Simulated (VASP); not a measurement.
# CsO (rock salt type) (Fm-3m) in VASP: notebook, part 2 of 2

VASP 6.6.1. The steps go on from the part before.

### Step 4. Single point, PBE

This run uses another cell than the first one, of 25.57 Å³/atom.

Input file INCAR:

```
SYSTEM = CsO
  PREC = Accurate
  ENCUT = 600
  EDIFF = 1E-6
  ISMEAR = -1
  SIGMA = 0.06122561905347299
  LREAL = .FALSE.
  LASPH = .TRUE.
  NELM = 120
  ALGO = Normal
  ISIF = 2
  LWAVE = .FALSE.
  LCHARG = .FALSE.
  GGA = PE
  NBANDS = 14
  GGA_COMPAT = .FALSE.
```

Input file KPOINTS:

```
Automatic mesh
0
G
  11 11 11
  0 0 0
```

Input file POSCAR:

```
CsO
1.0
    0.0000000000      2.9461191018      2.9461191018
    2.9461191018      0.0000000000      2.9461191018
    2.9461191018      2.9461191018      0.0000000000
Cs O
1 1
Direct
    0.0000000000      0.0000000000      0.0000000000
    0.5000000000      0.5000000000      0.5000000000
```

Potentials or basis: VASP PAW PBE potentials, release 64 (Cs_sv, O).

Launch:

```console
cat potpaw_PBE.64/Cs_sv/POTCAR potpaw_PBE.64/O/POTCAR > POTCAR
mpirun -np 1 vasp_std > vasp.out
```

OUTCAR:

```text
SYSTEM = CsO
   PREC = Accurate
   ENCUT = 600
   EDIFF = 1E-6
   ISMEAR = -1
   LREAL = .FALSE.
   LASPH = .TRUE.
   NELM = 120
   ISIF = 2
   GGA = PE

 ion  position               nearest neighbor table
   1  0.000  0.000  0.000-
   2  0.500  0.500  0.500-

  LATTYP: Found a face centered cubic cell.
 ALAT       =     5.8922382036

  Lattice vectors:

 A1 = (   0.0000000000,   2.9461191018,   2.9461191018)
 A2 = (   2.9461191018,   0.0000000000,   2.9461191018)
 A3 = (   2.9461191018,   2.9461191018,   0.0000000000)

Analysis of symmetry for initial positions (statically):
=====================================================================
 Subroutine PRICEL returns:
 Original cell was already a primitive cell.

 Routine SETGRP: Setting up the symmetry group for a
 face centered cubic supercell.

 Subroutine GETGRP returns: Found 48 space group operations
 (whereof 48 operations were pure point group operations)
 out of a pool of 48 trial point group operations.

The static configuration has the point symmetry O_h .

Analysis of symmetry for dynamics (positions and initial velocities):
=====================================================================
 Subroutine PRICEL returns:
 Original cell was already a primitive cell.

 Routine SETGRP: Setting up the symmetry group for a
 face centered cubic supercell.

 Subroutine GETGRP returns: Found 48 space group operations
 (whereof 48 operations were pure point group operations)
 out of a pool of 48 trial point group operations.

The dynamic configuration has the point symmetry O_h .

 Subroutine INISYM returns: Found 48 space group operations
 (whereof 48 operations are pure point group operations),
 and found     1 'primitive' translations

----------------------------------------------------------------------------------------

                                     Primitive cell

  volume of cell :      51.1424

  direct lattice vectors                    reciprocal lattice vectors
     0.000000000  2.946119102  2.946119102    -0.169714795  0.169714795  0.169714795
     2.946119102  0.000000000  2.946119102     0.169714795 -0.169714795  0.169714795
     2.946119102  2.946119102  0.000000000     0.169714795  0.169714795 -0.169714795

  length of vectors
     4.166441590  4.166441590  4.166441590     0.293954648  0.293954648  0.293954648

  position of ions in fractional coordinates (direct lattice)
     0.000000000  0.000000000  0.000000000
     0.500000000  0.500000000  0.500000000

  ion indices of the primitive-cell ions
   primitive index   ion index
                 1           1
                 2           2

----------------------------------------------------------------------------------------

 KPOINTS: Automatic mesh

Automatic generation of k-mesh.
 Grid dimensions read from file:
 generate k-points for:   11   11   11

 Generating k-lattice:

  Cartesian coordinates                     Fractional coordinates (reciprocal lattice)
    -0.015428618  0.015428618  0.015428618     0.090909091  0.000000000  0.000000000
     0.015428618 -0.015428618  0.015428618     0.000000000  0.090909091  0.000000000
     0.015428618  0.015428618 -0.015428618     0.000000000  0.000000000  0.090909091

  Length of vectors
     0.026723150  0.026723150  0.026723150

  Shift w.r.t. Gamma in fractional coordinates (k-lattice)
     0.000000000  0.000000000  0.000000000

 Subroutine IBZKPT returns following result:
 ===========================================

 Found     56 irreducible k-points:

 Following reciprocal coordinates:
            Coordinates               Weight
  0.000000  0.000000  0.000000      1.000000
  0.090909  0.000000  0.000000      8.000000
  0.181818  0.000000  0.000000      8.000000
  0.272727  0.000000  0.000000      8.000000
  0.363636  0.000000  0.000000      8.000000
  0.454545  0.000000  0.000000      8.000000
[... 16 lines left out ...]
 -0.272727  0.181818  0.000000     24.000000
 -0.181818  0.181818  0.000000     12.000000
 [... further k-points ...]
   k-points           NKPTS =     56   k-points in BZ     NKDIM =     56   number of bands    NBANDS=     14
   number of dos      NEDOS =    301   number of ions     NIONS =      2
   total plane-waves  NPLWV =  46656
   dimension x,y,z NGX =    36 NGY =   36 NGZ =   36
   dimension x,y,z NGXF=    72 NGYF=   72 NGZF=   72
   ions per type =               1   1
   NGX,Y,Z   is equivalent  to a cutoff of  14.36, 14.36, 14.36 a.u.
   NGXF,Y,Z  is equivalent  to a cutoff of  28.73, 28.73, 28.73 a.u.
 SYSTEM =  CsO
   PREC   = accura    normal or accurate (medium, high low for compatibility)
   ISTART =      0    job   : 0-new  1-cont  2-samecut
   ICHARG =      2    charge: 1-file 2-atom 10-const
   ISPIN  =      1    spin polarized calculation?
   LNONCOLLINEAR =      F non collinear calculations
   LSORBIT =      F    spin-orbit coupling
   LASPH  =      T    aspherical Exc in radial PAW
   ENCUT  =  600.0 eV  44.10 Ry    6.64 a.u.   8.32  8.32  8.32*2*pi/ulx,y,z
   NELM   =    120;   NELMIN=  2; NELMDL= -5     # of ELM steps
   EDIFF  = 0.1E-05   stopping-criterion for ELM
   LREAL  =      F    real-space projection
   EDIFFG = 0.1E-04   stopping-criterion for IOM
   NSW    =      0    number of steps for IOM
   IBRION =     -1    ionic relax: 0-MD 1-quasi-New 2-CG
   NFREE  =      0    steps in history (QN), initial steepest desc. (CG)
   ISIF   =      2    stress and relaxation
   ISYM   =      2    0-nonsym 1-usesym 2-fastsym
   POTIM  = 0.5000    time-step for ionic-motion
   TEBEG  =    0.0;   TEEND  =   0.0 temperature during run
   PSTRESS=    0.0 pullay stress
   NELECT =      15.0000    total number of electrons
   NUPDOWN=      -1.0000    fix difference up-down
   EMIN   =  10.00;   EMAX   =-10.00  energy-range for DOS
   EFERMI =   0.00;   METHOD = LEGACY
   ISMEAR =    -1;   SIGMA  =   0.06  broadening in eV -4-tet -1-fermi 0-gaus
   EFERMI_NEDOS =   21; number of points for ismear=-14 and -15
   IALGO  =     38    algorithm
   IMIX   =      4    mixing-type and parameters
     AMIX     =   0.40;   BMIX     =  1.00
     AMIX_MAG =   1.60;   BMIX_MAG =  1.00
  volume/ion in A,a.u.               =      25.57       172.56
  Fermi-wavevector in a.u.,A,eV,Ry     =   1.087706  2.055467 16.097119  1.183105
  Thomas-Fermi vector in A             =   2.223872
   LORBIT       =      0    0 simple, 1 ext, 2 COOP (PROOUT), +10 PAW based schemes
   GGA     = PE    functional components
   LHFCALC =     F    Hartree Fock is set to
   AEXX    =    0.0000 exact exchange contribution
   IVDW    =     0    specifies the selected vdW correction
   LEPSILON=     F    determine dielectric tensor
   LRPA    =     F    only Hartree local field effects (RPA)
 non-spin polarized calculation
  energy-cutoff  :      600.00
  volume of cell :       51.14
 maximum number of plane-waves:      1731
 NGX is ok and might be reduce to    36
   NGX = 17   NGY = 17   NGZ = 17

 number of electron      15.0000002 magnetization

 Free energy of the ion-electron system (eV)
  ---------------------------------------------------
  ext. energy  EPLUGINS =         0.00000000
  ---------------------------------------------------
  free energy    TOTEN  =        -6.80255772 eV

  energy without entropy =       -6.74200842  energy(sigma->0) =       -6.77228307

 E-fermi :   0.1613     XC(G=0):  -8.8002

 val. band max:        0.1609413383   @ k =  -0.1818   0.2727   0.0909
 cond. band min:       0.1722650277   @ k =  -0.4545   0.3636   0.0909
 fundamental gap:      0.0113236895
 Fermi energy:         0.1613221309

 k-point     1 :       0.0000    0.0000    0.0000
  band No.  band energies     occupation
      1     -19.5254      2.00000
      2     -14.7180      2.00000
      3      -5.6245      2.00000
      4      -5.6245      2.00000
      5      -5.6245      2.00000
      6       0.0067      1.85172
      7       0.0067      1.85172
      8       0.0067      1.85172
      9       5.3189      0.00000
     10       7.3095      0.00000
     11       7.3095      0.00000
     12       7.3095      0.00000
     13       9.3908      0.00000
     14       9.3908      0.00000
[... 377 lines left out ...]
      1     -19.3293      2.00000
      2     -14.9180      2.00000
      3      -6.0338      2.00000
      4      -5.9958      2.00000
      5      -5.6010      2.00000
      6      -0.6418      2.00000
      7      -0.5482      1.99998
      8       0.0942      1.49892
      9       6.7346      0.00000
     10       7.1136      0.00000
     11       8.2780      0.00000
     12       8.8617      0.00000
     13      10.4957      0.00000
     14      10.9528      0.00000

 [... further k-points ...]

------------------------ aborting loop because EDIFF is reached ----------------------------------------

  FORCE on cell =-STRESS in cart. coord.  units (eV):
  Direction    XX          YY          ZZ          XY          YZ          ZX
  --------------------------------------------------------------------------------------
  -------------------------------------------------------------------------------------
  Total        0.3278144      0.3278144      0.3278144     -0.0000000      0.0000000      0.0000000
  in kB       10.2696992     10.2696992     10.2696992     -0.0000000      0.0000000      0.0000000
  external PRESSURE =      10.2696992 kB  Pullay stress =       0.0000000 kB

 VOLUME and BASIS-vectors are now :
 -----------------------------------------------------------------------------
  energy-cutoff  :      600.00
  volume of cell :       51.14
      direct lattice vectors                 reciprocal lattice vectors
     0.000000000  2.946119102  2.946119102    -0.169714795  0.169714795  0.169714795
     2.946119102  0.000000000  2.946119102     0.169714795 -0.169714795  0.169714795
     2.946119102  2.946119102  0.000000000     0.169714795  0.169714795 -0.169714795

 POSITION                                       TOTAL-FORCE (eV/Angst)
 -----------------------------------------------------------------------------------
      0.00000      0.00000      0.00000         0.000000     -0.000000      0.000000
      2.94612      2.94612      2.94612        -0.000000      0.000000     -0.000000
 -----------------------------------------------------------------------------------
    total drift:                                0.000000      0.000000      0.000000

  FREE ENERGIE OF THE ION-ELECTRON SYSTEM (eV)
  ---------------------------------------------------
  free  energy   TOTEN  =        -6.8025577189 eV

  energy  without entropy=       -6.7420084225  energy(sigma->0) =       -6.77228307
```

OSZICAR:

```text
N       E                     dE             d eps       ncg     rms          rms(c)
DAV:   1     0.827551297295E+02    0.82755E+02   -0.74394E+03  1568   0.104E+03
DAV:   2    -0.281106315592E+01   -0.85566E+02   -0.78015E+02  2224   0.190E+02
DAV:   3    -0.814361688396E+01   -0.53326E+01   -0.52060E+01  1892   0.488E+01
DAV:   4    -0.817780917579E+01   -0.34192E-01   -0.34179E-01  1766   0.460E+00
DAV:   5    -0.817798530447E+01   -0.17613E-03   -0.17613E-03  1874   0.333E-01    0.587E+00
DAV:   6    -0.681648499241E+01    0.13615E+01   -0.60956E+00  1640   0.194E+01    0.223E+00
DAV:   7    -0.680535174561E+01    0.11133E-01   -0.35684E-01  1766   0.432E+00    0.115E+00
DAV:   8    -0.680130365180E+01    0.40481E-02   -0.58330E-02  1748   0.204E+00    0.273E-01
DAV:   9    -0.680166484182E+01   -0.36119E-03   -0.92820E-03  1904   0.633E-01    0.110E-01
DAV:  10    -0.680257739001E+01   -0.91255E-03   -0.18108E-03  1568   0.336E-01    0.435E-02
DAV:  11    -0.680256089993E+01    0.16490E-04   -0.56831E-05  1964   0.636E-02    0.212E-02
DAV:  12    -0.680255809327E+01    0.28067E-05   -0.52224E-05  1586   0.527E-02    0.773E-03
DAV:  13    -0.680255771891E+01    0.37436E-06   -0.20382E-06  1968   0.112E-02
   1 F= -.68025577E+01 E0= -.67722831E+01  d E =-.605493E-01
```

stdout:

```text
POSCAR found type information on POSCAR CsO
 POSCAR found :  2 types and       2 ions
 scaLAPACK will be used
 LDA part: xc-table for (Slater+PW92), standard interpolation
 POSCAR, INCAR and KPOINTS ok, starting setup
 FFT: planning ... GRIDC
 FFT: planning ... GRID_SOFT
 FFT: planning ... GRID
 WAVECAR not read
 entering main loop
```

It took 35 s on 1 thread of Intel Xeon 8481C, shared host; peak memory 0.23 GiB.

What came out:

```yaml
Free_energy: -6.8026 eV
Pressure: 1.0 GPa
Band_gap_on_the_k_mesh: zero (an odd number of electrons rules out a gap without spin polarisation)
```

Caveat: spin-orbit coupling is left out, which moves the levels of the heavy elements; an odd number of electrons without spin polarisation forces a metal; a magnetic or distorted state may lie lower.

### Step 5. Single point, r2SCAN

This run uses another cell than the first one, of 25.30 Å³/atom.

Input file POSCAR:

```
CsO
1.0
    0.0000000000      2.9358537952      2.9358537952
    2.9358537952      0.0000000000      2.9358537952
    2.9358537952      2.9358537952      0.0000000000
Cs O
1 1
Direct
    0.0000000000      0.0000000000      0.0000000000
    0.5000000000      0.5000000000      0.5000000000
```

Input file INCAR.step1:

```
SYSTEM = CsO
PREC = Accurate
ENCUT = 660
ISMEAR = -1
SIGMA = 0.1
LREAL = .FALSE.
LASPH = .TRUE.
NELM = 120
NBANDS = 14
GGA = PE
ALGO = Normal
EDIFF = 1E-5
LWAVE = .TRUE.
LCHARG = .FALSE.
GGA_COMPAT = .FALSE.
```

Input file INCAR.step2:

```
SYSTEM = CsO
PREC = Accurate
ENCUT = 660
EDIFF = 1E-6
ISMEAR = -1
SIGMA = 0.1
LREAL = .FALSE.
LASPH = .TRUE.
NELM = 120
ALGO = Normal
ISIF = 2
LWAVE = .FALSE.
LCHARG = .FALSE.
METAGGA = R2SCAN
LMIXTAU = .TRUE.
NBANDS = 14
ISTART = 1
GGA_COMPAT = .FALSE.
```

Input file KPOINTS:

```
Automatic mesh
0
G
  10 10 10
  0 0 0
```

Launch:

```console
cat potpaw_PBE.64/Cs_sv/POTCAR potpaw_PBE.64/O/POTCAR > POTCAR
cp INCAR.step1 INCAR
mpirun -np 1 vasp_std > vasp.out
cp INCAR.step2 INCAR
mpirun -np 1 vasp_std > vasp.out
```

Wall time 2.3 min (1 thread of Intel Xeon 8481C, shared host); peak memory 0.24 GiB.

Results (log left out):

```yaml
Free_energy: -32.0725 eV
Pressure: 0.5 GPa
Band_gap_on_the_k_mesh: zero (an odd number of electrons rules out a gap without spin polarisation)
```

Levels at points of the mesh, in eV from the Fermi level:
```tsv
k point	band 4	band 5	band 6	band 7	band 8	band 9	band 10	band 11	band 12	band 13
(0.00, 0.00, 0.00)	-5.97	-5.97	-0.19	-0.19	-0.19	5.76	7.62	7.62	7.62	9.91
(0.50, 0.00, 0.00)	-6.03	-6.03	-1.01	-0.87	-0.87	6.70	9.54	9.54	10.37	12.93
(0.50, 0.50, 0.00)	-6.60	-6.60	0.07	0.07	0.35	4.95	8.20	11.14	11.81	12.57
```

Caveat: the PAW data sets were made with another functional, which shifts forces and pressure a little; spin-orbit coupling is left out, which moves the levels of the heavy elements; an odd number of electrons without spin polarisation forces a metal; a magnetic or distorted state may lie lower.

### Step 6. Overview

| level | cell | k mesh | cutoff (eV) | smearing | gap on the mesh (eV) | pressure (GPa) |
| --- | --- | --- | --- | --- | --- | --- |
| PBE | a = 4.306 Å, angles 60.0°, 2 atoms | 11 × 11 × 11 | 600 | fermi-dirac 0.0612256 eV | none | -0.9 |
| PBE | a = 4.224 Å, angles 60.0°, 2 atoms | 11 × 11 × 11 | 600 | fermi-dirac 0.0612256 eV | none | 0.1 |
| PBE | a = 4.166 Å, angles 60.0°, 2 atoms | 11 × 11 × 11 | 600 | fermi-dirac 0.0612256 eV | none | 1.0 |
| r2SCAN | a = 4.152 Å, angles 60.0°, 2 atoms | 10 × 10 × 10 | 660 | fermi-dirac 0.1 eV | none | 0.5 |

Alike in all rows: task single point; potentials or basis VASP PAW PBE potentials, release 64 (Cs_sv, O); no spin polarisation.

Caveats: spin-orbit coupling is left out, which moves the levels of the heavy elements; an odd number of electrons without spin polarisation forces a metal; a magnetic or distorted state may lie lower; the PAW data sets were made with another functional, which shifts forces and pressure a little (at least some runs).

Absolute energies hang on the potentials; compare differences alone.

The gap in the log of VASP goes by the Fermi energy; the results here count the filled bands.